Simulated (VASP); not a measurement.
Level of theory: r2SCAN meta-GGA, VASP's PBE PAW potentials (set 64) (plane waves; VASP).

VASP input:

### KPOINTS
```
Automatic mesh
0
Gamma
  5 4 1
0 0 0
```

INCAR:
```
! general
SYSTEM  = KF(110) slab
PREC    = Normal
ENCUT   = 450   ! plane-wave cut-off (eV)
LREAL   = F
LASPH   = T   ! aspherical one-centre terms

! electronic loop
EDIFF   = 1E-6   ! SCF stop (eV)
NELM    = 100   ! most electronic steps
NELMIN  = 4
ALGO    = Normal   ! blocked Davidson
LMIXTAU = T

! smearing
ISMEAR  = 0   ! Gaussian
SIGMA   = 0.05   ! width (eV)

! functional
METAGGA = R2SCAN

! output
LWAVE   = F
LCHARG  = F
LORBIT  = 11
LVHAR   = T

! other
LDIPOL  = T
IDIPOL  = 3
DIPOL   = 0.5 0.5 0.5
```

POSCAR:
```
KF(110) slab
1
    3.7604481375     0.0000000000     0.0000000000
    0.0000000000     5.3180771494     0.0000000000
    0.0000000000     0.0000000000    26.1918420871
K F
6 6
Direct
  0.0000000000   0.0000000000   0.3219566464
  0.5000000000   0.5000000000   0.3879550582
  0.0000000000   0.0000000000   0.4646819143
  0.5000000000   0.5000000000   0.5353180857
  0.0000000000   0.0000000000   0.6120449418
  0.5000000000   0.5000000000   0.6780433536
  0.5000000000   0.0000000000   0.3881858796
  0.0000000000   0.5000000000   0.3247560107
  0.5000000000   0.0000000000   0.5349180421
  0.0000000000   0.5000000000   0.4650819579
  0.5000000000   0.0000000000   0.6752439893
  0.0000000000   0.5000000000   0.6118141204
```

POTCAR, in this order: K_sv F (PBE.64 set). Program: vasp_std. Read from the step before: WAVECAR.

What VASP printed:

OUTCAR:
```
 ion  position               nearest neighbor table
   1  0.000  0.000  0.322-   7 2.56   7 2.56   8 2.66   8 2.66   2 3.69   2 3.69   2 3.69   2 3.69
                             3 3.74
   2  0.500  0.500  0.388-   8 2.51   8 2.51   7 2.66   7 2.66  10 2.76  10 2.76   1 3.69   1 3.69
                             1 3.69   1 3.69
   3  0.000  0.000  0.465-   9 2.63   9 2.63  10 2.66  10 2.66   7 2.75   7 2.75   1 3.74   4 3.75
                             4 3.75   4 3.75   4 3.75
   4  0.500  0.500  0.535-  10 2.63  10 2.63   9 2.66   9 2.66  12 2.75  12 2.75   6 3.74   3 3.75
                             3 3.75   3 3.75   3 3.75
   5  0.000  0.000  0.612-  11 2.51  11 2.51  12 2.66  12 2.66   9 2.76   9 2.76   6 3.69   6 3.69
                             6 3.69   6 3.69
   6  0.500  0.500  0.678-  12 2.56  12 2.56  11 2.66  11 2.66   5 3.69   5 3.69   5 3.69   5 3.69
                             4 3.74
   7  0.500  0.000  0.388-   1 2.56   1 2.56   2 2.66   2 2.66   3 2.75   3 2.75
   8  0.000  0.500  0.325-   2 2.51   2 2.51   1 2.66   1 2.66
   9  0.500  0.000  0.535-   3 2.63   3 2.63   4 2.66   4 2.66   5 2.76   5 2.76
  10  0.000  0.500  0.465-   4 2.63   4 2.63   3 2.66   3 2.66   2 2.76   2 2.76
  11  0.500  0.000  0.675-   5 2.51   5 2.51   6 2.66   6 2.66
  12  0.000  0.500  0.612-   6 2.56   6 2.56   5 2.66   5 2.66   4 2.75   4 2.75
  LATTYP: Found a simple orthorhombic cell.
 ALAT       =     3.7604481375
 B/A-ratio  =     1.4142136668
 C/A-ratio  =     6.9650853115
 Subroutine PRICEL returns:
 Original cell was already a primitive cell.
 Subroutine GETGRP returns: Found  8 space group operations
The static configuration has the point symmetry C_2v.
 The point group associated with its full space group is D_2h.
The dynamic configuration has the point symmetry C_2v.
 Subroutine INISYM returns: Found  8 space group operations
 Subroutine IBZKPT returns following result:
 Found      9 irreducible k-points:

 Following reciprocal coordinates:
            Coordinates               Weight
  0.000000  0.000000  0.000000      1.000000
  0.200000  0.000000  0.000000      2.000000
  0.400000  0.000000  0.000000      2.000000
  0.000000  0.250000  0.000000      2.000000
  0.200000  0.250000  0.000000      4.000000
...
```

File OSZICAR:
```
       N       E                     dE             d eps       ncg     rms          rms(c)
DAV:   1    -0.886518576496E+02   -0.88652E+02   -0.23437E-05  1098   0.294E-02    0.129E-03
DAV:   2    -0.886518644290E+02   -0.67795E-05   -0.10099E-06   811   0.562E-03    0.491E-04
DAV:   3    -0.886518500117E+02    0.14417E-04   -0.73207E-07   788   0.448E-03    0.248E-04
DAV:   4    -0.886518545650E+02   -0.45533E-05   -0.19217E-06   736   0.567E-03    0.212E-04
DAV:   5    -0.886518515650E+02    0.30001E-05   -0.20524E-07   640   0.265E-03    0.131E-04
DAV:   6    -0.886518574532E+02   -0.58882E-05   -0.82691E-07   714   0.433E-03    0.138E-04
DAV:   7    -0.886518636892E+02   -0.62361E-05   -0.17843E-07   626   0.296E-03    0.103E-04
DAV:   8    -0.886518672569E+02   -0.35677E-05   -0.40169E-07   680   0.285E-03    0.721E-05
DAV:   9    -0.886518607469E+02    0.65101E-05   -0.16927E-07   606   0.263E-03    0.677E-05
DAV:  10    -0.886518597554E+02    0.99145E-06   -0.14175E-07   606   0.274E-03
   1 F= -.88651860E+02 E0= -.88651860E+02  d E =-.961388E-18
```

**OUTCAR**
```
------------------------ aborting loop because EDIFF is reached ----------------------------------------
  FORCE on cell =-STRESS in cart. coord.  units (eV):
  Direction    XX          YY          ZZ          XY          YZ          ZX
  --------------------------------------------------------------------------------------
  Total        0.2625318     -4.5610369     -1.7594509      0.0000000      0.0000000      0.0000000
  in kB        0.8030309    -13.9512746     -5.3817986      0.0000000      0.0000000      0.0000000
  external PRESSURE =      -6.1766808 kB  Pullay stress =       0.0000000 kB
  volume of cell :      523.79
      direct lattice vectors                 reciprocal lattice vectors
     3.760448138  0.000000000  0.000000000     0.265925752  0.000000000  0.000000000
     0.000000000  5.318077149  0.000000000     0.000000000  0.188037889  0.000000000
     0.000000000  0.000000000 26.191842087     0.000000000  0.000000000  0.038179827
 POSITION                                       TOTAL-FORCE (eV/Angst)
 -----------------------------------------------------------------------------------
      0.00000      0.00000      8.43264         0.000000      0.000000      0.029731
      1.88022      2.65904     10.16126         0.000000      0.000000      0.337228
      0.00000      0.00000     12.17088         0.000000      0.000000     -0.055714
      1.88022      2.65904     14.02097         0.000000      0.000000      0.055714
      0.00000      0.00000     16.03058         0.000000      0.000000     -0.337228
      1.88022      2.65904     17.75920         0.000000      0.000000     -0.029731
      1.88022      0.00000     10.16730         0.000000      0.000000     -0.008609
      0.00000      2.65904      8.50596         0.000000      0.000000     -0.236301
      1.88022      0.00000     14.01049         0.000000      0.000000      0.056999
      0.00000      2.65904     12.18135         0.000000      0.000000     -0.056999
      1.88022      0.00000     17.68588         0.000000      0.000000      0.236301
      0.00000      2.65904     16.02454         0.000000      0.000000      0.008609
 -----------------------------------------------------------------------------------
    total drift:                               -0.000000      0.000000      0.000000
  FREE ENERGIE OF THE ION-ELECTRON SYSTEM (eV)
  ---------------------------------------------------
  free  energy   TOTEN  =       -88.6518597554 eV

  energy  without entropy=      -88.6518597554  energy(sigma->0) =      -88.65185976

 total charge

# of ion       s       p       d       tot
------------------------------------------
    1        1.958   5.679   0.030   7.667
    2        1.961   5.690   0.035   7.686
    3        1.959   5.685   0.029   7.673
    4        1.959   5.685   0.029   7.673
    5        1.961   5.690   0.035   7.686
    6        1.958   5.679   0.030   7.667
    7        1.747   4.387   0.000   6.134
    8        1.747   4.378   0.000   6.125
    9        1.747   4.382   0.000   6.129
   10        1.747   4.382   0.000   6.129
   11        1.747   4.378   0.000   6.125
   12        1.747   4.387   0.000   6.134
--------------------------------------------------
tot         22.241  60.400   0.189  82.829
```
(Selected blocks of OUTCAR.)

### OUTCAR
```
 val. band max:       -4.6059587992   @ k =   0.0000   0.0000   0.0000

 cond. band min:       0.9388658263   @ k =   0.0000   0.0000   0.0000


 Fermi energy:        -4.3082560457

 k-point     1 :       0.0000    0.0000    0.0000
  band No.  band energies     occupation
      1     -32.9704      2.00000
      2     -32.9704      2.00000
      3     -32.0786      2.00000
      4     -32.0132      2.00000
      5     -31.7193      2.00000
      6     -31.7175      2.00000
      7     -25.0976      2.00000
      8     -25.0969      2.00000
      9     -24.6925      2.00000
     10     -24.6809      2.00000
     11     -24.3488      2.00000
     12     -24.3485      2.00000
     13     -15.7319      2.00000
     14     -15.7317      2.00000
     15     -15.6494      2.00000
     16     -15.6489      2.00000
     17     -15.6486      2.00000
     18     -15.6485      2.00000
     19     -15.0270      2.00000
     20     -14.8170      2.00000
     21     -14.7610      2.00000
     22     -14.7418      2.00000
     23     -14.7233      2.00000
     24     -14.6237      2.00000
     25     -14.5378      2.00000
     26     -14.5073      2.00000
     27     -14.3911      2.00000
     28     -14.3799      2.00000
     29     -14.3411      2.00000
     30     -14.3356      2.00000
     31      -5.6699      2.00000
     32      -5.6608      2.00000
     33      -5.4673      2.00000
     34      -5.4626      2.00000
     35      -5.3361      2.00000
     36      -5.3338      2.00000
     37      -5.2168      2.00000
     38      -5.2018      2.00000
     39      -5.0450      2.00000
     40      -5.0327      2.00000
     41      -5.0179      2.00000
     42      -4.9215      2.00000
     43      -4.7750      2.00000
     44      -4.7694      2.00000
     45      -4.7345      2.00000
     46      -4.7345      2.00000
     47      -4.6090      2.00000
     48      -4.6060      2.00000
     49       0.9389      0.00000
     50       1.0106      0.00000
     51       1.6198      0.00000
...
```

This is a single-point run at fixed geometry, and the slab is not fully relaxed: forces of up to 0.34 eV/Å remain on the atoms.  At this cut-off the stress carries a Pulay error, which pulls relaxed volumes low.

The cell is a thin slab with vacuum, built from KF (rock salt): (110) face.
